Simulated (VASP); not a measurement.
The input files of a VASP run:

**INCAR**
```
SYSTEM = MoTe2
PREC = Accurate; ENCUT = 300; LREAL = .FALSE.
LASPH = .TRUE.
EDIFF = 1E-6; NELM = 100; ALGO = Normal
LMAXMIX = 4
ISMEAR = -1; SIGMA = 0.05
GGA = PE
ISIF = 2
LWAVE = .FALSE.; LCHARG = .FALSE.
```

**POSCAR**
```
MoTe2
1
    1.7600000000    -3.0484090000     0.0000000000
    1.7600000000     3.0484090000     0.0000000000
    0.0000000000     0.0000000000    13.9600000000
Te Mo
4 2
Direct
  0.3173130000   0.6642960000   0.8768910000
  0.6649240000   0.3308850000   0.3800250000
  0.6716240000   0.3312160000   0.1208990000
  0.3480640000   0.6798660000   0.6219040000
  0.3260740000   0.6717410000   0.2500740000
  0.6720000000   0.3219960000   0.7502070000
```

**KPOINTS**
```
kpoints
0
Gamma
5 5 1
```

POTCAR, in this order: Te Mo_sv (PBE.64 set). Program: vasp_std.

Write an equivalent input for Quantum ESPRESSO's pw.x.

One equivalent input (not run):
```
&CONTROL
  calculation = 'scf'
  pseudo_dir = './pseudo'
  outdir = './out'
  tprnfor = .true.
  tstress = .true.
/
&SYSTEM
  ibrav = 0
  nat = 6
  ntyp = 2
  ecutwfc = 82.3
  occupations = 'smearing'
  smearing = 'fermi-dirac'
  degauss = 0.003675
  input_dft = 'pbe'
/
&ELECTRONS
  conv_thr = 7.3e-08
  electron_maxstep = 100
/
ATOMIC_SPECIES
  Te 127.600 Te.upf
  Mo 95.950 Mo.upf
CELL_PARAMETERS angstrom
     1.7600000   -3.0484090    0.0000000
     1.7600000    3.0484090    0.0000000
     0.0000000    0.0000000   13.9600000
ATOMIC_POSITIONS crystal
  Te   0.3173130  0.6642960  0.8768910
  Te   0.6649240  0.3308850  0.3800250
  Te   0.6716240  0.3312160  0.1208990
  Te   0.3480640  0.6798660  0.6219040
  Mo   0.3260740  0.6717410  0.2500740
  Mo   0.6720000  0.3219960  0.7502070
K_POINTS automatic
  5 5 1 0 0 0
```
Limits of the translation: the potentials are each code's own (VASP's PAW set, PseudoDojo norm-conserving files in pw.x), so ENCUT and ecutwfc are chosen apart and not converted; conv_thr bounds pw.x's estimated SCF error, while EDIFF bounds the energy change between steps.

The structure is a typed MoTe2 crystal. The cell was not relaxed at this level, atoms are displaced from their ideal sites. The k-mesh is coarse (spacing up to 0.45 per Å, 2π included), so the numbers may not be converged in it.
